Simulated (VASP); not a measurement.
```
CELL_PARAMETERS angstrom
      6.34490     0.00000     0.00000
      3.17245     4.48652     0.00000
      0.00000     0.00000    20.78494
ATOMIC_POSITIONS crystal
  W  0.75000 0.50000 0.34193
  W  0.25000 0.50000 0.34193
  W  0.75000 0.00000 0.34193
  W  0.25000 0.00000 0.34193
  W  0.00000 0.00000 0.44570
  W  0.50000 0.00000 0.44570
  W  0.00000 0.50000 0.44570
  W  0.50000 0.50000 0.44570
  W  0.75000 0.50000 0.55430
  W  0.25000 0.50000 0.55430
  W  0.75000 0.00000 0.55430
  W  0.25000 0.00000 0.55430
  W  0.00000 0.00000 0.65807
  W  0.50000 0.00000 0.65807
  W  0.00000 0.50000 0.65807
  W  0.50000 0.50000 0.65807
```

Method: PBE GGA, VASP's PBE PAW potentials (set 64) (plane waves; VASP 6.6.1). Numerical set-up: PREC = Normal, 400 eV cut-off, 5×6×1 Γ-centred mesh, first-order Methfessel-Paxton smearing of 0.10 eV, potentials W.

Unless said otherwise, spin-orbit coupling is left out, though it shifts the bands of the heavy elements here.

**Question.** Estimate the energy per atom (σ→0), band gap (on the k-mesh) with the smallest direct gap where there is one.

**Answer.** 
* **band gap (on the k-mesh)**: none (metal, semimetal or under 0.01 eV)
* **energy per atom (σ→0)**: -12288 meV/atom

The cell is a thin slab with vacuum, built from W (bcc): (110) face.
